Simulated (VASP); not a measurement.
Here is the system:

```yaml
crystal:
  lattice:
    - [2.92586, 0.00000, 0.00000]
    - [0.00000, 2.92586, 0.00000]
    - [0.00000, 0.00000, 2.92586]
  atoms:
    - { symbol: Cd, position: [0.00000, 0.00000, 0.00000] }
```

All values below come from r2SCAN meta-GGA with spin-orbit coupling, VASP's PBE PAW potentials (set 64) (plane waves; VASP 6.6.1). Settings: 400 eV cut-off, 11×11×11 Γ-centred mesh, Gaussian smearing of 0.050 eV, potentials Cd.

Problem. The job: Cd (relaxed from the simple-cubic structure, space group Pm-3m), 1 atom, r2SCAN+SOC, static run, 400 eV, 11×11×11 Γ-centred mesh, plus the bands along six high-symmetry lines with 8 k-points each. Roughly how much core time does it take on a busy server core?

Solution. About 6 core-minutes (one run on a shared machine, a rough figure). It had 56 irreducible k-points, 20 bands, up to 932 plane-wave coefficients per band (both spinor components counted) and 20 electronic steps.

The structure was generated: Cd was put into the simple-cubic type (Pm-3m), which need not be its known phase. It was relaxed first.
